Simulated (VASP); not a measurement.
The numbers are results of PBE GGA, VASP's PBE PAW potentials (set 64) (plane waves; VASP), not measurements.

A VASP calculation is set up with these files.

File KPOINTS:
```
Automatic mesh
0
Gamma
8 8 8
0 0 0
```

### INCAR
```
SYSTEM = ZrO2
PREC = Accurate
ENCUT = 600
EDIFF = 1E-7
NELM = 100
ALGO = Normal
LREAL = .FALSE.
LASPH = .TRUE.
ISMEAR = 0
SIGMA = 0.05
GGA = PE
LMAXMIX = 4
LWAVE = .FALSE.
LCHARG = .FALSE.
ISIF = 2
```

### POSCAR
```
ZrO2
5.1183980
  0.0000000000   0.5000000337   0.5000000337
  0.5000000337   0.0000000000   0.5000000337
  0.5000000337   0.5000000337   0.0000000000
Zr O
1 2
direct
  0.0000000000   0.0000000000   0.0000000000
  0.2890747235   0.2109252765   0.2109252765
  0.7500000000   0.7500000000   0.7500000000
```

POTCAR, in this order: Zr_sv O (PBE.64 set). Program: vasp_std.

What VASP printed:

### OSZICAR
```
       N       E                     dE             d eps       ncg     rms          rms(c)
DAV:   1     0.213032111868E+03    0.21303E+03   -0.15818E+04  3040   0.172E+03
DAV:   2    -0.257566687944E+02   -0.23879E+03   -0.23413E+03  3960   0.407E+02
DAV:   3    -0.345119875735E+02   -0.87553E+01   -0.87456E+01  4584   0.809E+01
DAV:   4    -0.347719279946E+02   -0.25994E+00   -0.25989E+00  4360   0.993E+00
DAV:   5    -0.347752256421E+02   -0.32976E-02   -0.32976E-02  4096   0.101E+00    0.248E+01
DAV:   6    -0.284518681817E+02    0.63234E+01   -0.37034E+01  3416   0.474E+01    0.988E+00
DAV:   7    -0.283980739446E+02    0.53794E-01   -0.14960E+00  4216   0.101E+01    0.617E+00
DAV:   8    -0.283701883027E+02    0.27886E-01   -0.18230E-01  4168   0.445E+00    0.460E-01
DAV:   9    -0.283708784435E+02   -0.69014E-03   -0.16073E-02  4288   0.935E-01    0.338E-01
DAV:  10    -0.283720276391E+02   -0.11492E-02   -0.50663E-03  3520   0.727E-01    0.147E-01
DAV:  11    -0.283720221480E+02    0.54911E-05   -0.13327E-03  4056   0.314E-01    0.112E-01
DAV:  12    -0.283719936143E+02    0.28534E-04   -0.22218E-04  3168   0.119E-01    0.491E-03
DAV:  13    -0.283719948730E+02   -0.12587E-05   -0.67120E-06  3952   0.217E-02    0.315E-03
DAV:  14    -0.283719953579E+02   -0.48494E-06   -0.12873E-06  3464   0.894E-03    0.462E-03
DAV:  15    -0.283719951807E+02    0.17729E-06   -0.19334E-07  3408   0.448E-03    0.244E-04
DAV:  16    -0.283719951871E+02   -0.64533E-08   -0.10525E-08  1912   0.105E-03
   1 F= -.28371995E+02 E0= -.28371995E+02  d E =-.137233E-10
```

File OUTCAR:
```
------------------------ aborting loop because EDIFF is reached ----------------------------------------
  FORCE on cell =-STRESS in cart. coord.  units (eV):
  Direction    XX          YY          ZZ          XY          YZ          ZX
  --------------------------------------------------------------------------------------
  Total        1.0330748      0.3344504      0.3344504      0.0000000      1.2718403      0.0000000
  in kB       49.3742007     15.9845375     15.9845375      0.0000000     60.7856280      0.0000000
  external PRESSURE =      27.1144252 kB  Pullay stress =       0.0000000 kB
  volume of cell :       33.52
      direct lattice vectors                 reciprocal lattice vectors
     0.000000000  2.559199173  2.559199173    -0.195373617  0.195373617  0.195373617
     2.559199173  0.000000000  2.559199173     0.195373617 -0.195373617  0.195373617
     2.559199173  2.559199173  0.000000000     0.195373617  0.195373617 -0.195373617
 POSITION                                       TOTAL-FORCE (eV/Angst)
 -----------------------------------------------------------------------------------
      0.00000      0.00000      0.00000        -0.431088      0.000000      0.000000
      1.07960      1.27960      1.27960         2.046799     -0.000000     -0.000000
      3.83880      3.83880      3.83880        -1.615711      0.000000      0.000000
 -----------------------------------------------------------------------------------
    total drift:                               -0.000086      0.000000      0.000000
  FREE ENERGIE OF THE ION-ELECTRON SYSTEM (eV)
  ---------------------------------------------------
  free  energy   TOTEN  =       -28.3719951871 eV

  energy  without entropy=      -28.3719951871  energy(sigma->0) =      -28.37199519
```
(Selected blocks of OUTCAR.)

The compound is ZrO2 in the fluorite structure, the high-temperature cubic form, which is unstable at 0 K; the monoclinic form is the stable one. This cell was strained or had an atom moved on purpose.
